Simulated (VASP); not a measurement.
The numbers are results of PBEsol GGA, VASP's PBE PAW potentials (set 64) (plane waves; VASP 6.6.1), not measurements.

VASP input:

File KPOINTS:
```
Automatic mesh
0
Gamma
6 6 4
0 0 0
```

POSCAR:
```
ZrSe2
1
    1.8695412819    -3.2381407091    -0.0000000000
    1.8695412819     3.2381407091     0.0000000000
   -0.0000000000    -0.0000000000     6.1464844399
Zr Se
1 2
Direct
 -0.0066861321  -0.0066861321   0.0000000000
  0.3333330000   0.6666670000   0.2576312751
  0.6666670000   0.3333330000   0.7423687249
```

INCAR:
```
! general
SYSTEM  = ZrSe2
PREC    = Accurate
ENCUT   = 480
LREAL   = .False.
LASPH   = .True.

! electronic loop
EDIFF   = 1E-7
NELM    = 100
ALGO    = Normal
LMAXMIX = 4

! smearing
ISMEAR  = 0
SIGMA   = 0.05

! functional
GGA     = PS

! ions
ISIF    = 2

! output
LWAVE   = .False.
LCHARG  = .False.
```

POTCAR, in this order: Zr_sv Se (PBE.64 set). Program: vasp_std.

What VASP printed:

### OUTCAR
```
 ion  position               nearest neighbor table
   1  0.993  0.993  0.000-   3 2.66   2 2.66   2 2.68   3 2.68   3 2.69   2 2.69
   2  0.333  0.667  0.258-   1 2.66   1 2.68   1 2.69
   3  0.667  0.333  0.742-   1 2.66   1 2.68   1 2.69
  LATTYP: Found a hexagonal cell.
 ALAT       =     3.7390827561
 C/A-ratio  =     1.6438481951
 Subroutine PRICEL returns:
 Original cell was already a primitive cell.
 Subroutine GETGRP returns: Found  2 space group operations
The static configuration has the point symmetry C_2 .
The dynamic configuration has the point symmetry C_2 .
 Subroutine INISYM returns: Found  2 space group operations
 Subroutine IBZKPT returns following result:
 Found     47 irreducible k-points:

 Following reciprocal coordinates:
            Coordinates               Weight
  0.000000  0.000000  0.000000      1.000000
  0.166667 -0.000000  0.000000      4.000000
 -0.166667  0.166667  0.000000      2.000000
  0.333333  0.000000  0.000000      4.000000
 -0.333333  0.333333  0.000000      2.000000
  0.500000  0.000000  0.000000      2.000000
  0.500000  0.500000  0.000000      1.000000
...
```

File OSZICAR:
```
       N       E                     dE             d eps       ncg     rms          rms(c)
DAV:   1     0.162965000835E+03    0.16297E+03   -0.11251E+04  1504   0.129E+03
DAV:   2    -0.132795076570E+02   -0.17624E+03   -0.17454E+03  2000   0.299E+02
DAV:   3    -0.221743718088E+02   -0.88949E+01   -0.88831E+01  2680   0.626E+01
DAV:   4    -0.223433447670E+02   -0.16897E+00   -0.16895E+00  1904   0.739E+00
DAV:   5    -0.223461284084E+02   -0.27836E-02   -0.27836E-02  2424   0.791E-01    0.146E+01
DAV:   6    -0.208806040806E+02    0.14655E+01   -0.68694E+00  1856   0.140E+01    0.603E+00
DAV:   7    -0.207974590719E+02    0.83145E-01   -0.50511E-01  1880   0.423E+00    0.265E+00
DAV:   8    -0.207907584942E+02    0.67006E-02   -0.90146E-02  2120   0.186E+00    0.524E-01
DAV:   9    -0.207907603701E+02   -0.18758E-05   -0.95849E-03  1792   0.787E-01    0.212E-01
DAV:  10    -0.207908868229E+02   -0.12645E-03   -0.86081E-04  2544   0.240E-01    0.804E-02
DAV:  11    -0.207908654047E+02    0.21418E-04   -0.31267E-05  1648   0.438E-02    0.226E-02
DAV:  12    -0.207908709804E+02   -0.55757E-05   -0.22037E-05  1992   0.323E-02    0.653E-03
DAV:  13    -0.207908710653E+02   -0.84822E-07   -0.63848E-07  2056   0.509E-03
   1 F= -.20790871E+02 E0= -.20790753E+02  d E =-.235876E-03
```

**OUTCAR**
```
------------------------ aborting loop because EDIFF is reached ----------------------------------------
  FORCE on cell =-STRESS in cart. coord.  units (eV):
  Direction    XX          YY          ZZ          XY          YZ          ZX
  --------------------------------------------------------------------------------------
  Total        0.0451979      0.0411144     -0.0028481      0.0000000      0.0083401      0.0000000
  in kB        0.9730648      0.8851501     -0.0613165      0.0000000      0.1795531      0.0000000
  external PRESSURE =       0.5989661 kB  Pullay stress =       0.0000000 kB
  volume of cell :       74.42
      direct lattice vectors                 reciprocal lattice vectors
     1.869541282 -3.238140709  0.000000000     0.267445284 -0.154409596  0.000000000
     1.869541282  3.238140709  0.000000000     0.267445284  0.154409596  0.000000000
     0.000000000  0.000000000  6.146484440     0.000000000  0.000000000  0.162694628
 POSITION                                       TOTAL-FORCE (eV/Angst)
 -----------------------------------------------------------------------------------
      3.71408      0.00000      0.00000         0.036242      0.000000      0.000000
      1.86954      1.07938      1.58353        -0.018121      0.002389      0.010578
      1.86954     -1.07938      4.56296        -0.018121     -0.002389     -0.010578
 -----------------------------------------------------------------------------------
    total drift:                                0.000019     -0.000000     -0.000000
  FREE ENERGIE OF THE ION-ELECTRON SYSTEM (eV)
  ---------------------------------------------------
  free  energy   TOTEN  =       -20.7908710653 eV

  energy  without entropy=      -20.7906351897  energy(sigma->0) =      -20.79075313
```
(Selected blocks of OUTCAR.)

File OUTCAR:
```
 val. band max:        4.5690802253   @ k =   0.0000   0.0000   0.0000

 cond. band min:       4.6906785616   @ k =   0.5000   0.0000   0.5000


 Fermi energy:         4.6284707716

 k-point     1 :       0.0000    0.0000    0.0000
  band No.  band energies     occupation
      1     -44.7772      2.00000
      2     -22.8764      2.00000
      3     -22.7459      2.00000
      4     -22.7458      2.00000
      5      -8.8295      2.00000
      6      -7.4995      2.00000
      7      -0.4106      2.00000
      8       1.8920      2.00000
      9       1.8924      2.00000
     10       4.5565      1.95811
     11       4.5678      1.91406
     12       4.5691      1.90701
     13       5.5878      0.00000
     14       5.5887      0.00000
     15       5.9101      0.00000
     16       8.7802      0.00000

 k-point     2 :       0.1667   -0.0000    0.0000
  band No.  band energies     occupation
      1     -44.7734      2.00000
      2     -22.8635      2.00000
      3     -22.8008      2.00000
      4     -22.7577      2.00000
      5      -8.5719      2.00000
      6      -7.5173      2.00000
      7      -0.0173      2.00000
      8       1.5231      2.00000
      9       2.0202      2.00000
     10       2.7908      2.00000
     11       3.8116      2.00000
     12       4.3254      2.00000
     13       5.4907      0.00000
     14       6.3325      0.00000
     15       6.3822      0.00000
     16       8.4677      0.00000

 k-point     3 :      -0.1667    0.1667    0.0000
  band No.  band energies     occupation
      1     -44.7734      2.00000
      2     -22.8634      2.00000
      3     -22.8009      2.00000
      4     -22.7576      2.00000
      5      -8.5719      2.00000
      6      -7.5173      2.00000
      7      -0.0172      2.00000
      8       1.5226      2.00000
      9       2.0205      2.00000
     10       2.7903      2.00000
     11       3.8133      2.00000
     12       4.3259      2.00000
     13       5.4882      0.00000
...
```

Without a dispersion term in the relaxation, distances and binding between the weakly bound layers, chains or molecules are unreliable, and so is what depends on them.

The compound is ZrSe2 in the 1T layered structure. This cell was strained or had an atom moved on purpose.
